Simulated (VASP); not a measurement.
VASP ran on this input.

File POSCAR:
```
Zr
1
    1.6150000000    -2.7972620000     0.0000000000
    1.6150000000     2.7972620000     0.0000000000
    0.0000000000     0.0000000000     5.1500000000
Zr
3
Direct
  0.3333330000   0.6666670000   0.2500000000
  0.6666670000   0.3333330000   0.7500000000
  0.6666670000   0.3333330000   0.7500000000
```

KPOINTS:
```
Automatic mesh
0
Gamma
10 10 6
0 0 0
```

INCAR:
```
SYSTEM = Zr
PREC = Accurate
ENCUT = 400
EDIFF = 1E-6
NELM = 40
ALGO = Normal
LREAL = .FALSE.
LASPH = .TRUE.
ISMEAR = 1
SIGMA = 0.1
GGA = PE
LMAXMIX = 4
LWAVE = .FALSE.
LCHARG = .FALSE.
ISIF = 2
```

POTCAR, in this order: Zr_sv (PBE.64 set). Program: vasp_std.

Output

File standard output:
```
 POSCAR found type information on POSCAR Zr
 POSCAR found :  1 types and       3 ions
 Reading from existing POTCAR
 Reading from existing POTCAR
 LDA part: xc-table for (Slater+PW92), standard interpolation

 -----------------------------------------------------------------------------
|                                                                             |
|           W    W    AA    RRRRR   N    N  II  N    N   GGGG   !!!           |
|           W    W   A  A   R    R  NN   N  II  NN   N  G    G  !!!           |
|           W    W  A    A  R    R  N N  N  II  N N  N  G       !!!           |
|           W WW W  AAAAAA  RRRRR   N  N N  II  N  N N  G  GGG   !            |
|           WW  WW  A    A  R   R   N   NN  II  N   NN  G    G                |
|           W    W  A    A  R    R  N    N  II  N    N   GGGG   !!!           |
|                                                                             |
|     The distance between some ions is very small. Please check the          |
|     nearest-neighbor list in the OUTCAR file.                               |
|     I HOPE YOU KNOW WHAT YOU ARE DOING!                                     |
|                                                                             |
 -----------------------------------------------------------------------------

 -----------------------------------------------------------------------------
|                                                                             |
|     EEEEEEE  RRRRRR   RRRRRR   OOOOOOO  RRRRRR      ###     ###     ###     |
|     E        R     R  R     R  O     O  R     R     ###     ###     ###     |
|     E        R     R  R     R  O     O  R     R     ###     ###     ###     |
|     EEEEE    RRRRRR   RRRRRR   O     O  RRRRRR       #       #       #      |
|     E        R   R    R   R    O     O  R   R                               |
|     E        R    R   R    R   O     O  R    R      ###     ###     ###     |
|     EEEEEEE  R     R  R     R  OOOOOOO  R     R     ###     ###     ###     |
|                                                                             |
|     VERY BAD NEWS! internal error in subroutine LATTYP: Cellvolume is       |
|     zero ! -3                                                               |
|                                                                             |
|       ---->  I REFUSE TO CONTINUE WITH THIS SICK JOB ... BYE!!! <----       |
|                                                                             |
 -----------------------------------------------------------------------------
```

### Question
From input and log, find the fault in this run and mend it.

### Answer
The cause: one atom is typed twice, on or next to the same site. VASP stops with an error: VERY BAD NEWS! internal error in subroutine LATTYP: Cellvolume is zero ! -3 ----> I REFUSE TO CONTINUE WITH THIS SICK JOB ... BYE!!! <---- To mend it, correct POSCAR.
File POSCAR:
```
Zr
1
    1.6150000000    -2.7972620000     0.0000000000
    1.6150000000     2.7972620000     0.0000000000
    0.0000000000     0.0000000000     5.1500000000
Zr
2
Direct
  0.3333330000   0.6666670000   0.2500000000
  0.6666670000   0.3333330000   0.7500000000
```
The mended run (PBE GGA, plane waves, VASP's PBE PAW potentials (set 64)) converges, and its OSZICAR ends with
```
   1 F= -.17040495E+02 E0= -.17040747E+02  d E =0.755184E-03
```

The compound is Zr in the hcp structure. The cell was not relaxed at this level.
